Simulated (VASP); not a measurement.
OSZICAR of a VASP run on Eu (bcc):

OSZICAR:
```
       N       E                     dE             d eps       ncg     rms          rms(c)
DAV:   1     0.666822848383E+01    0.66682E+01   -0.34840E+03  2960   0.670E+02
DAV:   2    -0.171192711974E+01   -0.83802E+01   -0.81927E+01  4384   0.958E+01
DAV:   3    -0.179837678552E+01   -0.86450E-01   -0.81505E-01  3320   0.682E+00
DAV:   4    -0.179991910460E+01   -0.15423E-02   -0.15422E-02  4856   0.140E+00
DAV:   5    -0.179992177202E+01   -0.26674E-05   -0.26672E-05  3320   0.325E-02    0.644E+00
DAV:   6    -0.181171568580E+01   -0.11794E-01   -0.17102E-03  4616   0.389E-01    0.385E+00
DAV:   7    -0.181847481251E+01   -0.67591E-02   -0.37231E-03  4104   0.610E-01    0.565E-02
DAV:   8    -0.181851099745E+01   -0.36185E-04   -0.12147E-04  4720   0.928E-02    0.148E-02
DAV:   9    -0.181851692246E+01   -0.59250E-05   -0.65149E-06  4192   0.207E-02    0.579E-03
DAV:  10    -0.181851656239E+01    0.36007E-06   -0.18249E-06  4056   0.108E-02
   1 F= -.18185166E+01 E0= -.18179759E+01  d E =-.108132E-02
```

Question: Which electronic solver shows in the log?

Answer: It is blocked Davidson (ALGO = Normal, or the opening steps of other solvers). The INCAR had ALGO = Normal.

Question: Can the final energy be trusted as converged?

Answer: The run converged. It stopped with EDIFF = 1E-6, NELM = 100 (PBE GGA, plane waves, VASP's PBE PAW potentials (set 64)). The 4f electrons are frozen in the core of the lanthanide potential, so the 4f levels and their magnetism are missing. The cell is charged, with a uniform compensating background.

The crystal is Eu in a bcc cell strained to body-centred orthorhombic, with one atom per primitive cell. The cell was not relaxed at this level. The run is one of a series of settings (ISMEAR = 0, NELECT = 8.02, SIGMA = 0.05 against the base run), some of them coarse on purpose.
